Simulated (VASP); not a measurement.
# AlRh in VASP: work function with PBEsol+D3(BJ)

Aim: the work function of AlRh with PBEsol+D3(BJ).

Program: VASP 6.6.1. These are calculated values, not measurements. Logs are shortened: lines on timing, memory, paths and dates and some standing lists are left out, and cuts for length are marked.

## (1) Starting point

The cell holds a slab with vacuum, 12 atoms: a = 2.943 Å, b = 4.162 Å, c = 24.405 Å, α = 90.00°, β = 90.00°, γ = 90.00°.

The cell was built by a generator and needn't be a form met in nature.

## (2) Work function, PBEsol+D3(BJ)

INCAR reads:

```
  PREC = Accurate
  ENCUT = 520
  EDIFF = 1E-6
  ISMEAR = 1
  SIGMA = 0.1
  LREAL = False
  LASPH = True
  NELM = 80
  ALGO = Normal
  ISIF = 2
  LWAVE = False
  LCHARG = True
  LDIPOL = True
  IDIPOL = 3
  DIPOL = 0.5 0.5 0.500
  GGA = PS
  IVDW = 12
  LVHAR = True
  LVACPOTAV = True
  KPAR = 4
```

KPOINTS reads:

```
Automatic mesh
0
Gamma
  13 9 1
```

POSCAR reads:

```
AlRh                                    
1.0
    2.9429600000      0.0000000000      0.0000000000
    0.0000000000      4.1619739000      0.0000000000
    0.0000000000      0.0000000000     24.4049543900
  Rh              Al            
     6     6
Direct
     0.0000000000000000    0.0000000000000000    0.2895368349931414
     0.0000000000000000    0.5000000000000000    0.3733458171101758
     0.0000000000000000    0.0000000000000000    0.4575253543563327
     0.0000000000000000    0.5000000000000000    0.5424746456436672
     0.0000000000000000    0.0000000000000000    0.6266501028898277
     0.0000000000000000    0.5000000000000000    0.7104631650068585
     0.5000000000000000    0.5000000000000000    0.2817272286636096
     0.5000000000000000    0.0000000000000000    0.3707588391955048
     0.5000000000000000    0.5000000000000000    0.4570751894117926
     0.5000000000000000    0.0000000000000000    0.5429248105882076
     0.5000000000000000    0.5000000000000000    0.6292370808044987
     0.5000000000000000    0.0000000000000000    0.7182727713363902
```

Potentials or basis: VASP PAW PBE potentials, release 64 (Rh_pv, Al).

Launch:

```console
> cat potpaw_PBE.64/Rh_pv/POTCAR potpaw_PBE.64/Al/POTCAR > POTCAR
> mpirun -np 4 vasp_std > vasp.out
```

OUTCAR:

```text
PREC = Accurate
   ENCUT = 520
   EDIFF = 1E-6
   ISMEAR = 1
   LREAL = False
   LASPH = True
   NELM = 80
   ISIF = 2
   GGA = PS
   IVDW = 12
 IVDW          = 12

 ion  position               nearest neighbor table
   1  0.000  0.000  0.290-   8 2.47   8 2.47   7 2.56   7 2.56   7 2.56   7 2.56   2 2.92   2 2.92

   2  0.000  0.500  0.373-   9 2.52   9 2.52   8 2.55   8 2.55   8 2.55   8 2.55   7 2.68   7 2.68
                             1 2.92   1 2.92   3 2.92   3 2.92
   3  0.000  0.000  0.458-   9 2.55   9 2.55   9 2.55   9 2.55  10 2.55  10 2.55   8 2.58   8 2.58
                             2 2.92   2 2.92   4 2.94   4 2.94
   4  0.000  0.500  0.542-  10 2.55  10 2.55  10 2.55  10 2.55   9 2.55   9 2.55  11 2.58  11 2.58
                             5 2.92   5 2.92   3 2.94   3 2.94
   5  0.000  0.000  0.627-  10 2.52  10 2.52  11 2.55  11 2.55  11 2.55  11 2.55  12 2.68  12 2.68
                             6 2.92   6 2.92   4 2.92   4 2.92
   6  0.000  0.500  0.710-  11 2.47  11 2.47  12 2.56  12 2.56  12 2.56  12 2.56   5 2.92   5 2.92

   7  0.500  0.500  0.282-   1 2.56   1 2.56   1 2.56   1 2.56   2 2.68   2 2.68   8 3.01   8 3.01

   8  0.500  0.000  0.371-   1 2.47   1 2.47   2 2.55   2 2.55   2 2.55   2 2.55   3 2.58   3 2.58
                             9 2.96   9 2.96   7 3.01   7 3.01
   9  0.500  0.500  0.457-   2 2.52   2 2.52   3 2.55   3 2.55   3 2.55   3 2.55   4 2.55   4 2.55
                            10 2.95  10 2.95   8 2.96   8 2.96
  10  0.500  0.000  0.543-   5 2.52   5 2.52   4 2.55   4 2.55   4 2.55   4 2.55   3 2.55   3 2.55
                             9 2.95   9 2.95  11 2.96  11 2.96
  11  0.500  0.500  0.629-   6 2.47   6 2.47   5 2.55   5 2.55   5 2.55   5 2.55   4 2.58   4 2.58
                            10 2.96  10 2.96  12 3.01  12 3.01
  12  0.500  0.000  0.718-   6 2.56   6 2.56   6 2.56   6 2.56   5 2.68   5 2.68  11 3.01  11 3.01

  LATTYP: Found a simple orthorhombic cell.
 ALAT       =     2.9429600000
 B/A-ratio  =     1.4142135469
 C/A-ratio  =     8.2926558261

  Lattice vectors:

 A1 = (   2.9429600000,   0.0000000000,   0.0000000000)
 A2 = (   0.0000000000,   4.1619739000,   0.0000000000)
 A3 = (   0.0000000000,   0.0000000000,  24.4049543900)

Analysis of symmetry for initial positions (statically):
=====================================================================
 Subroutine PRICEL returns:
 Original cell was already a primitive cell.

 Routine SETGRP: Setting up the symmetry group for a
 simple orthorhombic supercell.

 Subroutine GETGRP returns: Found  8 space group operations
 (whereof  4 operations were pure point group operations)
 out of a pool of  8 trial point group operations.

The static configuration has the point symmetry C_2v.
 The point group associated with its full space group is D_2h.

Analysis of symmetry for dynamics (positions and initial velocities):
=====================================================================
 Subroutine PRICEL returns:
 Original cell was already a primitive cell.

 Routine SETGRP: Setting up the symmetry group for a
 simple orthorhombic supercell.

 Subroutine GETGRP returns: Found  8 space group operations
 (whereof  4 operations were pure point group operations)
 out of a pool of  8 trial point group operations.

The dynamic configuration has the point symmetry C_2v.
 The point group associated with its full space group is D_2h.

 Subroutine INISYM returns: Found  8 space group operations
 (whereof  4 operations are pure point group operations),
 and found     1 'primitive' translations

----------------------------------------------------------------------------------------

                                     Primitive cell

  volume of cell :     298.9246

  direct lattice vectors                    reciprocal lattice vectors
     2.942960000  0.000000000  0.000000000     0.339793949  0.000000000  0.000000000
     0.000000000  4.161973900  0.000000000     0.000000000  0.240270608  0.000000000
     0.000000000  0.000000000 24.404954390     0.000000000  0.000000000  0.040975287

  length of vectors
     2.942960000  4.161973900 24.404954390     0.339793949  0.240270608  0.040975287

  position of ions in fractional coordinates (direct lattice)
     0.000000000  0.000000000  0.289536835
     0.000000000  0.500000000  0.373345817
     0.000000000  0.000000000  0.457525354
     0.000000000  0.500000000  0.542474646
     0.000000000  0.000000000  0.626650103
     0.000000000  0.500000000  0.710463165
     0.500000000  0.500000000  0.281727229
     0.500000000  0.000000000  0.370758839
     0.500000000  0.500000000  0.457075189
     0.500000000  0.000000000  0.542924811
     0.500000000  0.500000000  0.629237081
     0.500000000  0.000000000  0.718272771

[... 43 lines left out ...]
  0.000000  0.000000  0.000000      1.000000
  0.076923  0.000000  0.000000      2.000000
  0.153846  0.000000  0.000000      2.000000
  0.230769  0.000000  0.000000      2.000000
  0.307692  0.000000  0.000000      2.000000
  0.384615  0.000000  0.000000      2.000000
[... 16 lines left out ...]
  0.076923  0.333333  0.000000      4.000000
  0.153846  0.333333  0.000000      4.000000
 [... further k-points ...]
   k-points           NKPTS =     35   k-points in BZ     NKDIM =     35   number of bands    NBANDS=     64
   number of dos      NEDOS =    301   number of ions     NIONS =     12
   total plane-waves  NPLWV = 147456
   dimension x,y,z NGX =    24 NGY =   32 NGZ =  192
   dimension x,y,z NGXF=    48 NGYF=   64 NGZF=  384
   ions per type =               6   6
   NGX,Y,Z   is equivalent  to a cutoff of  13.56, 12.78, 13.08 a.u.
   NGXF,Y,Z  is equivalent  to a cutoff of  27.11, 25.56, 26.16 a.u.
 SYSTEM =  unknown system
   PREC   = accura    normal or accurate (medium, high low for compatibility)
   ISTART =      0    job   : 0-new  1-cont  2-samecut
   ICHARG =      2    charge: 1-file 2-atom 10-const
   ISPIN  =      1    spin polarized calculation?
   LNONCOLLINEAR =      F non collinear calculations
   LSORBIT =      F    spin-orbit coupling
   LASPH  =      T    aspherical Exc in radial PAW
   ENCUT  =  520.0 eV  38.22 Ry    6.18 a.u.   5.47  7.74 45.38*2*pi/ulx,y,z
   NELM   =     80;   NELMIN=  2; NELMDL= -5     # of ELM steps
   EDIFF  = 0.1E-05   stopping-criterion for ELM
   LREAL  =      F    real-space projection
   EDIFFG = 0.1E-04   stopping-criterion for IOM
   NSW    =      0    number of steps for IOM
   IBRION =     -1    ionic relax: 0-MD 1-quasi-New 2-CG
   NFREE  =      0    steps in history (QN), initial steepest desc. (CG)
   ISIF   =      2    stress and relaxation
   ISYM   =      2    0-nonsym 1-usesym 2-fastsym
   POTIM  = 0.5000    time-step for ionic-motion
   TEBEG  =    0.0;   TEEND  =   0.0 temperature during run
   PSTRESS=    0.0 pullay stress
   NELECT =     108.0000    total number of electrons
   NUPDOWN=      -1.0000    fix difference up-down
   EMIN   =  10.00;   EMAX   =-10.00  energy-range for DOS
   EFERMI =   0.00;   METHOD = LEGACY
   ISMEAR =     1;   SIGMA  =   0.10  broadening in eV -4-tet -1-fermi 0-gaus
   EFERMI_NEDOS =   21; number of points for ismear=-14 and -15
   IALGO  =     38    algorithm
   IMIX   =      4    mixing-type and parameters
     AMIX     =   0.40;   BMIX     =  1.00
     AMIX_MAG =   1.60;   BMIX_MAG =  1.00
  volume/ion in A,a.u.               =      24.91       168.10
  Fermi-wavevector in a.u.,A,eV,Ry     =   1.165992  2.203405 18.497624  1.359537
  Thomas-Fermi vector in A             =   2.302511
   LORBIT       =      0    0 simple, 1 ext, 2 COOP (PROOUT), +10 PAW based schemes
   GGA     = PS    functional components
   LHFCALC =     F    Hartree Fock is set to
   AEXX    =    0.0000 exact exchange contribution
   IVDW    =    12    specifies the selected vdW correction
   LEPSILON=     F    determine dielectric tensor
   LRPA    =     F    only Hartree local field effects (RPA)
 non-spin polarized calculation
 Methfessel and Paxton  Order N= 1 SIGMA  =   0.10
  energy-cutoff  :      520.00
  volume of cell :      298.92
 maximum number of plane-waves:      8123
 NGX is ok and might be reduce to    24
   NGX = 11   NGY = 15   NGZ = 91

 number of electron     108.0000001 magnetization

 dipolmoment           0.000000      0.000000      0.001162 electrons x Angstroem

 Free energy of the ion-electron system (eV)
  ---------------------------------------------------
  ext. energy  EPLUGINS =         0.00000000
  ---------------------------------------------------
  free energy    TOTEN  =       -83.34726505 eV

  energy without entropy =      -83.35044522  energy(sigma->0) =      -83.34832511

 E-fermi :   3.5803     XC(G=0):  -7.4767

 val. band max:        3.5588025758   @ k =   0.3846   0.1111   0.0000
 cond. band min:       3.6022737721   @ k =   0.2308   0.0000   0.0000
 fundamental gap:      0.0434711963
 Fermi energy:         3.5802822802

 k-point     1 :       0.0000    0.0000    0.0000
  band No.  band energies     occupation
      1     -43.0431      2.00000
      2     -43.0244      2.00000
      3     -42.9686      2.00000
      4     -42.9511      2.00000
      5     -42.9097      2.00000
      6     -42.8949      2.00000
[... 1597 lines left out ...]
     63       8.7589      0.00000
     64       8.9646      0.00000

 [... further k-points ...]

------------------------ aborting loop because EDIFF is reached ----------------------------------------

 Edisp (eV)   -4.93055

 E8    (eV) :    -3.3772

  FORCE on cell =-STRESS in cart. coord.  units (eV):
  Direction    XX          YY          ZZ          XY          YZ          ZX
  --------------------------------------------------------------------------------------
  -------------------------------------------------------------------------------------
  Total      -6.40577    -4.56821    -0.13280     0.00000     0.00000     0.00000
  in kB     -34.33369   -24.48473    -0.71178     0.00000     0.00000     0.00000
  external pressure =      -19.84 kB  Pullay stress =        0.00 kB

 VOLUME and BASIS-vectors are now :
 -----------------------------------------------------------------------------
  energy-cutoff  :      520.00
  volume of cell :      298.92
      direct lattice vectors                 reciprocal lattice vectors
     2.942960000  0.000000000  0.000000000     0.339793949  0.000000000  0.000000000
     0.000000000  4.161973900  0.000000000     0.000000000  0.240270608  0.000000000
     0.000000000  0.000000000 24.404954390     0.000000000  0.000000000  0.040975287

 POSITION                                       TOTAL-FORCE (eV/Angst)
 -----------------------------------------------------------------------------------
      0.00000      0.00000      7.06613         0.000000      0.000000      0.001297
      0.00000      2.08099      9.11149         0.000000      0.000000      0.002027
      0.00000      0.00000     11.16589         0.000000      0.000000      0.002689
      0.00000      2.08099     13.23907         0.000000      0.000000     -0.002689
      0.00000      0.00000     15.29337         0.000000      0.000000     -0.002027
      0.00000      2.08099     17.33882         0.000000      0.000000     -0.001297
      1.47148      2.08099      6.87554         0.000000      0.000000     -0.002830
      1.47148      0.00000      9.04835         0.000000      0.000000     -0.001633
      1.47148      2.08099     11.15490         0.000000      0.000000      0.004384
      1.47148      0.00000     13.25006         0.000000      0.000000     -0.004384
      1.47148      2.08099     15.35650         0.000000      0.000000      0.001633
      1.47148      0.00000     17.52941         0.000000      0.000000      0.002830
 -----------------------------------------------------------------------------------
    total drift:                                0.000000      0.000000      0.258164

  FREE ENERGIE OF THE ION-ELECTRON SYSTEM (eV)
  ---------------------------------------------------
  free  energy   TOTEN  =       -88.2778133924 eV

  energy  without entropy=      -88.2809935618  energy(sigma->0) =      -88.27887345

 vacuum level on the upper side and lower side of the slab         8.577         8.560
```

It took 3 min on 4 MPI ranks of Intel Xeon 6975P-C (Granite Rapids), shared host; peak memory 0.7 GiB.

Results:

| Quantity | Value |
| --- | --- |
| Free energy | -88.2778 eV |
| Largest force | 0.004 eV/Å |
| Band gap on the k mesh | none (metal or under the smearing width) |
| Dispersion energy per atom | -0.411 eV |
| Work function of the upper face | 5.00 eV |
| Work function of the lower face | 4.98 eV |

Forces in eV/Å, atoms in the order of the input:
```
Rh   0.000  0.000  0.001
Rh   0.000  0.000  0.002
Rh   0.000  0.000  0.003
Rh   0.000  0.000 -0.003
Rh   0.000  0.000 -0.002
Rh   0.000  0.000 -0.001
Al   0.000  0.000 -0.003
Al   0.000  0.000 -0.002
Al   0.000  0.000  0.004
Al   0.000  0.000 -0.004
Al   0.000  0.000  0.002
Al   0.000  0.000  0.003
```

Levels at points of the mesh, in eV from the Fermi level:
```tsv
k point	band 50	band 51	band 52	band 53	band 54	band 55	band 56	band 57	band 58	band 59
(0.00, 0.00, 0.00)	-1.24	-1.21	-1.20	-1.10	-1.05	-0.82	-0.67	0.64	1.81	2.98
```

Caveat: the PAW data sets were made with another functional, which shifts forces and pressure a little.
